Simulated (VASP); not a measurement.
# SnO in VASP: further runs

The runs below take SnO through single point, with PBE+D3(BJ).

All numbers are computed with VASP 6.6.1; they aren't measurements. Logs are shortened: lines on timing, memory, paths and dates and some standing lists are left out, and cuts for length are marked.

## 1. The cell of the first run

The cell holds a disordered packing, 18 atoms: a = 7.073 Å, b = 7.231 Å, c = 7.179 Å, α = 88.46°, β = 91.36°, γ = 86.08°.

## 2. Single point, PBE+D3(BJ)

INCAR

```
SYSTEM = SnO
  ALGO = Normal
  EDIFF = 1E-6
  ENCUT = 520
  GGA = PE
  ISIF = 2
  ISMEAR = -1
  ISYM = 0
  IVDW = 12
  LASPH = .TRUE.
  LCHARG = .FALSE.
  LREAL = Auto
  LWAVE = .FALSE.
  NBANDS = 105
  NELM = 100
  PREC = Accurate
  SIGMA = 0.2232
```

KPOINTS

```
Automatic mesh
0
Gamma
  1 1 1
  0.25 0.25 0.25
```

POSCAR

```
SnO
1.0
    7.0683230000      0.2449290000     -0.0865600000
    0.2449290000      7.2262760000      0.0985570000
   -0.0865600000      0.0985570000      7.1778850000
Sn O
9 9
Direct
    0.4139585115      0.4236303786      0.8000904876
    0.9418455657      0.9718951700      0.8663815427
    0.3706847538      0.4395277166      0.4329673628
    0.0508082289      0.9310021684      0.4182347836
    0.9973329266      0.3030904068      0.0863897174
    0.5158799416      0.1001788136      1.1383289429
    0.7019822469      0.6012437976      0.1873186598
    0.5600085906      0.9070762435      0.6220295575
    0.8196185902      0.5146884377      0.6516526855
    0.8212863372      0.1271605905      0.2967585827
    0.1542583010      0.9171554898      0.7067175784
    0.5902594966      0.6693300557      0.9467781526
    1.0894446580      0.3825055146      0.3787248937
    0.2441696772      0.1608734679      0.1255282191
    0.6049544340      0.2369204562      0.9305225267
    0.8258980068      0.7835494811      0.4704467187
   -0.0443259431      0.5634139775      0.8996804428
    0.2907025120      0.7777824073      0.3380397302
```

Potentials or basis: VASP PAW PBE potentials, release 64 (Sn_d, O).

On the command line:

```console
$ cat potpaw_PBE.64/Sn_d/POTCAR potpaw_PBE.64/O/POTCAR > POTCAR
$ mpirun -np 1 vasp_std > vasp.out
```

OUTCAR:

```text
SYSTEM = SnO
   EDIFF = 1E-6
   ENCUT = 520
   GGA = PE
   ISIF = 2
   ISMEAR = -1
   ISYM = 0
   IVDW = 12
   LASPH = .TRUE.
   LREAL = Auto
   NELM = 100
   PREC = Accurate
 IVDW          = 12

 ion  position               nearest neighbor table
   1  0.414  0.424  0.800-  15 2.04  12 2.48   3 2.64   9 3.19   6 3.36   7 3.72
   2  0.942  0.972  0.866-  11 1.94   5 2.95   8 3.25   4 3.34   6 3.71
   3  0.371  0.440  0.433-  13 2.09  18 2.54   1 2.64   7 3.23   6 3.40   9 3.59
   4  0.051  0.931  0.418-  16 2.01  18 2.06  11 2.18  10 2.23   2 3.34   5 3.54
   5  0.997  0.303  0.086-  14 1.97  17 2.28  13 2.28  10 2.38   2 2.95   7 3.01   4 3.54   9 3.60

   6  0.516  0.100  0.138-  15 1.91  14 1.94  10 2.44   1 3.36   3 3.40   8 3.71   2 3.71
   7  0.702  0.601  0.187-  12 1.92  16 2.62  17 2.77   5 3.01   3 3.23   9 3.45   1 3.72
   8  0.560  0.907  0.622-  16 2.33  12 2.85   2 3.25   9 3.27   6 3.71
   9  0.820  0.515  0.652-  17 2.05  16 2.31   1 3.19   8 3.27   7 3.45   3 3.59   5 3.60
  10  0.821  0.127  0.297-   4 2.23   5 2.38   6 2.44
  11  0.154  0.917  0.707-   2 1.94   4 2.18
  12  0.590  0.669  0.947-   7 1.92   1 2.48   8 2.85
  13  0.089  0.383  0.379-   3 2.09   5 2.28
  14  0.244  0.161  0.126-   6 1.94   5 1.97
  15  0.605  0.237  0.931-   6 1.91   1 2.04
  16  0.826  0.784  0.470-   4 2.01   9 2.31   8 2.33   7 2.62
  17  0.956  0.563  0.900-   9 2.05   5 2.28   7 2.77
  18  0.291  0.778  0.338-   4 2.06   3 2.54

IMPORTANT INFORMATION: All symmetrisations will be switched off!
NOSYMM: (Re-)initialisation of all symmetry stuff for point group C_1.

----------------------------------------------------------------------------------------

                                     Primitive cell

  volume of cell :     366.0719

  direct lattice vectors                    reciprocal lattice vectors
     7.068323000  0.244929000 -0.086560000     0.141665230 -0.004825836  0.001774640
     0.244929000  7.226276000  0.098557000    -0.004825836  0.138574177 -0.001960909
    -0.086560000  0.098557000  7.177885000     0.001774640 -0.001960909  0.139365130

  length of vectors
     7.073095000  7.231097325  7.179083450     0.141758511  0.138672046  0.139390222

  position of ions in fractional coordinates (direct lattice)
     0.413958511  0.423630379  0.800090488
     0.941845566  0.971895170  0.866381543
     0.370684754  0.439527717  0.432967363
     0.050808229  0.931002168  0.418234784
     0.997332927  0.303090407  0.086389717
     0.515879942  0.100178814  0.138328943
[... 10 lines left out ...]
     0.955674057  0.563413977  0.899680443
     0.290702512  0.777782407  0.338039730

  ion indices of the primitive-cell ions
   primitive index   ion index
                 1           1
                 2           2
                 3           3
                 4           4
                 5           5
                 6           6
[... 10 lines left out ...]
                17          17
                18          18

----------------------------------------------------------------------------------------

 KPOINTS: Automatic mesh

Automatic generation of k-mesh.
 Grid dimensions read from file:
 generate k-points for:    1    1    1

 Generating k-lattice:

  Cartesian coordinates                     Fractional coordinates (reciprocal lattice)
     0.141665230 -0.004825836  0.001774640     1.000000000 -0.000000000 -0.000000000
    -0.004825836  0.138574177 -0.001960909    -0.000000000  1.000000000  0.000000000
     0.001774640 -0.001960909  0.139365130    -0.000000000  0.000000000  1.000000000

  Length of vectors
     0.141758511  0.138672046  0.139390222

  Shift w.r.t. Gamma in fractional coordinates (k-lattice)
     0.250000000  0.250000000  0.250000000

 Subroutine IBZKPT returns following result:
 ===========================================

 Found      1 irreducible k-points:

 Following reciprocal coordinates:
            Coordinates               Weight
  0.250000  0.250000  0.250000      2.000000
   k-points           NKPTS =      1   k-points in BZ     NKDIM =      1   number of bands    NBANDS=    105
   number of dos      NEDOS =    301   number of ions     NIONS =     18
   total plane-waves  NPLWV = 157464
   dimension x,y,z NGX =    54 NGY =   54 NGZ =   54
   dimension x,y,z NGXF=   108 NGYF=  108 NGZF=  108
   ions per type =               9   9
   NGX,Y,Z   is equivalent  to a cutoff of  12.69, 12.41, 12.50 a.u.
   NGXF,Y,Z  is equivalent  to a cutoff of  25.38, 24.83, 25.01 a.u.
 SYSTEM =  SnO
   PREC   = accura    normal or accurate (medium, high low for compatibility)
   ISTART =      0    job   : 0-new  1-cont  2-samecut
   ICHARG =      2    charge: 1-file 2-atom 10-const
   ISPIN  =      1    spin polarized calculation?
   LNONCOLLINEAR =      F non collinear calculations
   LSORBIT =      F    spin-orbit coupling
   LASPH  =      T    aspherical Exc in radial PAW
   ENCUT  =  520.0 eV  38.22 Ry    6.18 a.u.  13.15 13.45 13.35*2*pi/ulx,y,z
   NELM   =    100;   NELMIN=  2; NELMDL= -5     # of ELM steps
   EDIFF  = 0.1E-05   stopping-criterion for ELM
   LREAL  =      T    real-space projection
   EDIFFG = 0.1E-04   stopping-criterion for IOM
   NSW    =      0    number of steps for IOM
   IBRION =     -1    ionic relax: 0-MD 1-quasi-New 2-CG
   NFREE  =      0    steps in history (QN), initial steepest desc. (CG)
   ISIF   =      2    stress and relaxation
   ISYM   =      0    0-nonsym 1-usesym 2-fastsym
   POTIM  = 0.5000    time-step for ionic-motion
   TEBEG  =    0.0;   TEEND  =   0.0 temperature during run
   PSTRESS=    0.0 pullay stress
   NELECT =     180.0000    total number of electrons
   NUPDOWN=      -1.0000    fix difference up-down
   EMIN   =  10.00;   EMAX   =-10.00  energy-range for DOS
   EFERMI =   0.00;   METHOD = LEGACY
   ISMEAR =    -1;   SIGMA  =   0.22  broadening in eV -4-tet -1-fermi 0-gaus
   EFERMI_NEDOS =   21; number of points for ismear=-14 and -15
   IALGO  =     38    algorithm
   IMIX   =      4    mixing-type and parameters
     AMIX     =   0.40;   BMIX     =  1.00
     AMIX_MAG =   1.60;   BMIX_MAG =  1.00
  volume/ion in A,a.u.               =      20.34       137.24
  Fermi-wavevector in a.u.,A,eV,Ry     =   1.292142  2.441794 22.716702  1.669631
  Thomas-Fermi vector in A             =   2.423868
   LORBIT       =      0    0 simple, 1 ext, 2 COOP (PROOUT), +10 PAW based schemes
   GGA     = PE    functional components
   LHFCALC =     F    Hartree Fock is set to
   AEXX    =    0.0000 exact exchange contribution
   IVDW    =    12    specifies the selected vdW correction
   LEPSILON=     F    determine dielectric tensor
   LRPA    =     F    only Hartree local field effects (RPA)
 non-spin polarized calculation
  energy-cutoff  :      520.00
  volume of cell :      366.07
 maximum number of plane-waves:      9835
 NGX is ok and might be reduce to    54
   NGX = 27   NGY = 27   NGZ = 27

 number of electron     180.0000010 magnetization

 Free energy of the ion-electron system (eV)
  ---------------------------------------------------
  ext. energy  EPLUGINS =         0.00000000
  ---------------------------------------------------
  free energy    TOTEN  =       -90.57114373 eV

  energy without entropy =      -89.51481291  energy(sigma->0) =      -90.04297832

 E-fermi :   5.2470     XC(G=0):  -9.4924

 val. band max:        5.1580414009   @ k =   0.2500   0.2500   0.2500
 cond. band min:       5.3525212919   @ k =   0.2500   0.2500   0.2500
 fundamental gap:      0.1944798910
 Fermi energy:         5.2470393808

 k-point     1 :       0.2500    0.2500    0.2500
  band No.  band energies     occupation
      1     -17.0332      2.00000
      2     -16.9824      2.00000
      3     -16.8531      2.00000
      4     -16.8032      2.00000
      5     -16.7345      2.00000
      6     -16.7164      2.00000
[... 94 lines left out ...]
    101       8.6143      0.00000
    102       8.9326      0.00000
 [bands above 102 left out]

------------------------ aborting loop because EDIFF is reached ----------------------------------------

 Edisp (eV)   -3.69125

 E8    (eV) :    -1.6066

  FORCE on cell =-STRESS in cart. coord.  units (eV):
  Direction    XX          YY          ZZ          XY          YZ          ZX
  --------------------------------------------------------------------------------------
  -------------------------------------------------------------------------------------
  Total       3.95680    -4.40618     4.07924     0.39110     0.49675    -3.05776
  in kB      17.31763   -19.28442    17.85351     1.71171     2.17411   -13.38283
  external pressure =        5.30 kB  Pullay stress =        0.00 kB

 VOLUME and BASIS-vectors are now :
 -----------------------------------------------------------------------------
  energy-cutoff  :      520.00
  volume of cell :      366.07
      direct lattice vectors                 reciprocal lattice vectors
     7.068323000  0.244929000 -0.086560000     0.141665230 -0.004825836  0.001774640
     0.244929000  7.226276000  0.098557000    -0.004825836  0.138574177 -0.001960909
    -0.086560000  0.098557000  7.177885000     0.001774640 -0.001960909  0.139365130

 POSITION                                       TOTAL-FORCE (eV/Angst)
 -----------------------------------------------------------------------------------
      2.96050      3.24152      5.74888        -0.112233      1.382570      2.609735
      6.82032      7.33926      6.23305        -0.919889     -0.554673      1.161319
      2.69030      3.30961      3.11902        -1.241822      0.625571     -3.058990
      0.55096      6.78134      3.08940         0.974742      0.727193     -0.208741
      7.11623      2.44301      0.56364        -0.882849      0.593129      1.720631
      3.65897      0.86391      0.95813         1.442558     -2.740958      2.905194
[... 10 lines left out ...]
      6.81513      4.39413      6.43061         0.972836     -0.151800      0.057947
      2.21602      5.72499      2.47790        -0.311186     -0.462359      0.723666
 -----------------------------------------------------------------------------------
    total drift:                                0.001089     -0.016974      0.016876

  FREE ENERGIE OF THE ION-ELECTRON SYSTEM (eV)
  ---------------------------------------------------
  free  energy   TOTEN  =       -94.2623935495 eV

  energy  without entropy=      -93.2060627287  energy(sigma->0) =      -93.73422814
```

Run time: 55 s. Hardware: 1 thread of Intel Xeon 6975P-C (Granite Rapids), shared host; peak memory 0.37 GiB.

What came out:

| Property | Result |
| --- | --- |
| Free energy | -94.2624 eV |
| Pressure | 0.5 GPa |
| Largest force | 4.247 eV/Å |
| Dispersion energy per atom | -0.205 eV |

Forces in eV/Å, atoms in the order of the input:
```
Sn  -0.112  1.383  2.610
Sn  -0.920 -0.555  1.161
Sn  -1.242  0.626 -3.059
Sn   0.975  0.727 -0.209
Sn  -0.883  0.593  1.721
Sn   1.443 -2.741  2.905
Sn   0.307 -0.011  0.987
Sn  -0.617  0.109 -0.260
Sn   0.692 -0.383 -0.363
O    1.105 -0.183 -0.156
O    0.771  0.361 -1.928
O   -1.911  0.157 -2.429
O    0.212  0.663  0.360
O   -0.410 -0.244 -0.635
O    0.667  1.422 -2.285
O   -0.740 -1.308  0.799
O    0.973 -0.152  0.058
O   -0.311 -0.462  0.724
```

Levels at points of the mesh, in eV from the Fermi level:
```csv
k point,band 86,band 87,band 88,band 89,band 90,band 91,band 92,band 93,band 94,band 95
"(0.25, 0.25, 0.25)",-1.70,-1.47,-0.93,-0.45,-0.09,0.11,0.47,0.76,1.02,1.31
```

Caveat: the k points lie up to 0.89 Å⁻¹ apart, too coarse for converged energies, forces and pressures; the atoms stand as in a frame of molecular dynamics; spin-orbit coupling is left out, which moves the levels of the heavy elements.

## 3. Single point, PBE+D3(BJ)

INCAR

```
SYSTEM = SnO
PREC = Accurate
ENCUT = 520
EDIFF = 1E-6
ISMEAR = -1
SIGMA = 0.1241
LREAL = Auto
LASPH = .TRUE.
NELM = 100
ALGO = Normal
ISIF = 2
LWAVE = .FALSE.
LCHARG = .FALSE.
GGA = PE
IVDW = 12
NBANDS = 105
ISYM = 0
```

KPOINTS is that of step 2.

POSCAR

```
SnO
1.0
    7.0683230000      0.2449290000     -0.0865600000
    0.2449290000      7.2262760000      0.0985570000
   -0.0865600000      0.0985570000      7.1778850000
Sn O
9 9
Direct
    0.3886180768      0.4398672017      0.8241257402
    0.9494719821      0.9627579777      0.8735443319
    0.3525381334      0.4482340255      0.3597147488
    0.0735643127      0.8915261566      0.4030144790
    0.9800263879      0.3421745011      0.0945415525
    0.5566800106      0.0615927550      0.1604317741
    0.7277252305      0.6466406644      0.1727129833
    0.4979615242      0.9402132948      0.6230406238
    0.8366688591      0.5182012980      0.6127918866
    0.9291436889      0.0877387238      0.2289794852
    0.1687354509      1.0042883920      0.6475510669
    0.4731066178      0.6444601805      1.0103324373
    0.0820050142      0.4238995700      0.4419503913
    0.2786329765      0.3516671305      0.0837379274
    0.5851423170      0.1293987958      0.9091314171
    0.8237525417      0.8118689135      0.5371335227
    0.9987880576      0.6350524057      0.8685114396
    0.3219477242      0.7157919940      0.3698789384
```

Potentials or basis: VASP PAW PBE potentials, release 64 (Sn_d, O).

On the command line:

```console
$ cat potpaw_PBE.64/Sn_d/POTCAR potpaw_PBE.64/O/POTCAR > POTCAR
$ mpirun -np 1 vasp_std > vasp.out
```

Run time: 54 s. Hardware: 1 thread of Intel Xeon 6975P-C (Granite Rapids), shared host; peak memory 0.37 GiB.

It converged, with:

| Property | Result |
| --- | --- |
| Free energy | -97.7850 eV |
| Pressure | -1.4 GPa |
| Largest force | 3.342 eV/Å |
| Dispersion energy per atom | -0.203 eV |

Forces on the atoms (eV/Å):
```
Sn  -0.116  0.843  0.920
Sn   0.746 -1.596 -1.064
Sn   0.863 -1.738  0.282
Sn  -0.577 -0.283  0.421
Sn   0.439 -0.007  0.425
Sn  -0.105 -0.785  2.910
Sn  -1.221  0.657 -0.749
Sn  -0.613  0.166  0.233
Sn   1.380  0.559  0.499
O   -0.009  0.095  0.005
O    0.127 -0.303 -0.064
O    1.298 -0.414 -0.679
O   -1.325  0.123 -0.244
O   -0.796 -0.883  0.203
O    0.087  1.062 -3.168
O    0.500  0.010  0.073
O   -0.619 -0.046 -0.462
O   -0.058  2.540  0.459
```

Stress tensor (GPa, compression positive):
```
-3.05  1.25 -0.03
 1.25 -0.56 -1.82
-0.03 -1.82 -0.67
```

Levels at points of the mesh, in eV from the Fermi level:
```csv
k point,band 88,band 89,band 90,band 91,band 92,band 93
"(0.25, 0.25, 0.25)",-1.33,-1.14,-0.18,0.18,0.75,0.91
```

Caveat: the k points lie up to 0.89 Å⁻¹ apart, too coarse for converged energies, forces and pressures; the atoms stand as in a frame of molecular dynamics; spin-orbit coupling is left out, which moves the levels of the heavy elements.
